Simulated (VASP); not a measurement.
Calculation: PBE GGA, VASP's PBE PAW potentials (set 64) (plane waves; VASP).

VASP ran on this input.

KPOINTS:
```
Automatic mesh
0
Gamma
1 1 1
0 0 0
```

**INCAR**
```
# general
SYSTEM  = Sn27Se26
PREC    = Normal
ENCUT   = 400
LREAL   = Auto
LASPH   = T
ISYM    = 0

# electronic loop
EDIFF   = 1E-5   # SCF stop (eV)
NELM    = 100   # most electronic steps
NELMIN  = 4
ALGO    = Fast
LMAXMIX = 4

# smearing
ISMEAR  = 0
SIGMA   = 0.05   # width (eV)

# functional
GGA     = PE

# ions
IBRION  = 2
NSW     = 60
ISIF    = 2   # forces and stress, cell fixed
EDIFFG  = -0.03   # ionic stop

# output
LWAVE   = F
LCHARG  = F
```

File POSCAR:
```
Sn27Se26
1
    0.0000000000     9.0755871008     9.0755871008
    9.0755871008     0.0000000000     9.0755871008
    9.0755871008     9.0755871008     0.0000000000
Sn Se
27 26
Direct
  0.0000000000   0.0000000000   0.0000000000
  0.0000000000   0.0000000000   0.3333330000
  0.0000000000   0.0000000000   0.6666670000
  0.0000000000   0.3333330000   0.0000000000
  0.0000000000   0.3333330000   0.3333330000
  0.0000000000   0.3333330000   0.6666670000
  0.0000000000   0.6666670000   0.0000000000
  0.0000000000   0.6666670000   0.3333330000
  0.0000000000   0.6666670000   0.6666670000
  0.3333330000   0.0000000000   0.0000000000
  0.3333330000   0.0000000000   0.3333330000
  0.3333330000   0.0000000000   0.6666670000
  0.3333330000   0.3333330000   0.0000000000
  0.3333330000   0.3333330000   0.3333330000
  0.3316830000   0.3372140000   0.6651220000
  0.3333330000   0.6666670000   0.0000000000
  0.3343170000   0.6654650000   0.3364270000
  0.3336630000   0.6673730000   0.6637590000
  0.6666670000   0.0000000000   0.0000000000
  0.6666670000   0.0000000000   0.3333330000
  0.6666670000   0.0000000000   0.6666670000
  0.6666670000   0.3333330000   0.0000000000
  0.6676680000   0.3333530000   0.3317340000
  0.6678380000   0.3341190000   0.6668020000
  0.6666670000   0.6666670000   0.0000000000
  0.6705040000   0.6638360000   0.3342710000
  0.6666670000   0.6666670000   0.6666670000
  0.1666670000   0.1666670000   0.1666670000
  0.1666670000   0.1666670000   0.5000000000
  0.1666670000   0.1666670000   0.8333330000
  0.1666670000   0.5000000000   0.1666670000
  0.1666670000   0.5000000000   0.5000000000
  0.1666670000   0.5000000000   0.8333330000
  0.1666670000   0.8333330000   0.1666670000
  0.1666670000   0.8333330000   0.5000000000
  0.1666670000   0.8333330000   0.8333330000
  0.5000000000   0.1666670000   0.1666670000
  0.5000000000   0.1666670000   0.5000000000
  0.5000000000   0.1666670000   0.8333330000
  0.5000000000   0.5000000000   0.1666670000
  0.5000000000   0.5000000000   0.8333330000
  0.5000000000   0.8333330000   0.1666670000
  0.5000000000   0.8333330000   0.5000000000
  0.5000000000   0.8333330000   0.8333330000
  0.8333330000   0.1666670000   0.1666670000
  0.8333330000   0.1666670000   0.5000000000
  0.8333330000   0.1666670000   0.8333330000
  0.8333330000   0.5000000000   0.1666670000
  0.8333330000   0.5000000000   0.5000000000
  0.8333330000   0.5000000000   0.8333330000
  0.8333330000   0.8333330000   0.1666670000
  0.8333330000   0.8333330000   0.5000000000
  0.8333330000   0.8333330000   0.8333330000
```

POTCAR, in this order: Sn Se (PBE.64 set). Program: vasp_gam.

The supercell is sampled at Γ alone, which is coarse: total energies, pressure and levels can be off, energies of defects by several tenths of an eV.

**Question.** What does the run give for the energy per atom (σ→0)?

**Answer.** 
```json
{
 "energy per atom (σ→0)": "-4.177 eV/atom"
}
```

File OSZICAR:
```
...
       N       E                     dE             d eps       ncg     rms          rms(c)
DAV:   1    -0.221376099114E+03    0.30063E-03   -0.25276E-01   336   0.936E-01    0.229E-01
RMM:   2    -0.221377610988E+03   -0.15119E-02   -0.17718E-02   322   0.260E-01    0.330E-02
RMM:   3    -0.221377969487E+03   -0.35850E-03   -0.34989E-03   369   0.108E-01    0.618E-02
RMM:   4    -0.221377970936E+03   -0.14489E-05   -0.37994E-04   344   0.349E-02    0.377E-02
RMM:   5    -0.221377967185E+03    0.37504E-05   -0.13697E-04   323   0.195E-02    0.741E-03
RMM:   6    -0.221377969020E+03   -0.18348E-05   -0.23078E-05   208   0.812E-03
  45 F= -.22137797E+03 E0= -.22137797E+03  d E =-.157083E-02
```

The cell is a supercell with a defect, built from a database entry that may be metastable or hypothetical: vac_Se. The run is not spin-polarised, so no state with unpaired spins was tried.
